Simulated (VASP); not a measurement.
A convergence study with VASP on V (bcc): one setting is varied, all else stays as given below, so the limit is that of these other settings.

```xyz
1
Lattice="-1.5150 1.5150 1.5150 1.5150 -1.5150 1.5150 1.5150 1.5150 -1.5150" Properties=species:S:1:pos:R:3 pbc="T T T"
V      0.0000     0.0000     0.0000
```

Calculation: PBEsol GGA, VASP's PBE PAW potentials (set 64) (plane waves; VASP 6.6.1). The tightest run used: 550 eV cut-off, 23×23×23 Monkhorst-Pack mesh, first-order Methfessel-Paxton smearing of 0.10 eV, potentials V_sv.

Question: The settings run are 1×1×1 mesh; 2×2×2 mesh; 3×3×3 mesh; 4×4×4 mesh; 5×5×5 mesh; 6×6×6 mesh; 7×7×7 mesh; 8×8×8 mesh; 9×9×9 mesh; 10×10×10 mesh; 11×11×11 mesh; 12×12×12 mesh; 13×13×13 mesh; 14×14×14 mesh; 15×15×15 mesh; 16×16×16 mesh; 17×17×17 mesh; 18×18×18 mesh; 19×19×19 mesh; 20×20×20 mesh; 21×21×21 mesh; 22×22×22 mesh; 23×23×23 mesh. From which on does the energy per atom stay within 0.01 eV/atom of the tightest run?

Answer: From 10×10×10 mesh on: it is off by 0.0034 there and by no more than 0.01 in any finer run, while 9×9×9 mesh is off by 0.0102.
```csv
setting,E (eV/atom),pressure (GPa),irreducible k-points,difference judged (eV/atom)
1×1×1 mesh,-11.7405,84.99,1,2.1444
2×2×2 mesh,-8.0711,15.81,2,1.5250
3×3×3 mesh,-9.6905,-12.56,4,0.0944
4×4×4 mesh,-9.5958,-15.13,6,0.0003
5×5×5 mesh,-9.5548,-10.19,10,0.0412
6×6×6 mesh,-9.6255,-13.67,14,0.0295
7×7×7 mesh,-9.6059,-11.74,20,0.0098
8×8×8 mesh,-9.5799,-11.12,26,0.0162
9×9×9 mesh,-9.5859,-12.44,35,0.0102
10×10×10 mesh,-9.5926,-12.84,44,0.0034
11×11×11 mesh,-9.5953,-12.01,56,0.0007
12×12×12 mesh,-9.6049,-12.06,68,0.0088
13×13×13 mesh,-9.5955,-12.00,84,0.0006
14×14×14 mesh,-9.5898,-12.11,100,0.0063
15×15×15 mesh,-9.5991,-12.44,120,0.0030
16×16×16 mesh,-9.5981,-12.29,140,0.0020
17×17×17 mesh,-9.5947,-11.97,165,0.0014
18×18×18 mesh,-9.5971,-12.00,190,0.0010
19×19×19 mesh,-9.5969,-12.24,220,0.0008
20×20×20 mesh,-9.5957,-12.19,250,0.0004
21×21×21 mesh,-9.5965,-12.12,286,0.0004
22×22×22 mesh,-9.5971,-12.19,322,0.0011
23×23×23 mesh,-9.5961,-12.11,364,0.0000
```

The compound is V in the bcc structure. The cell was not relaxed at this level. The run is not spin-polarised, so no magnetic state was tried.
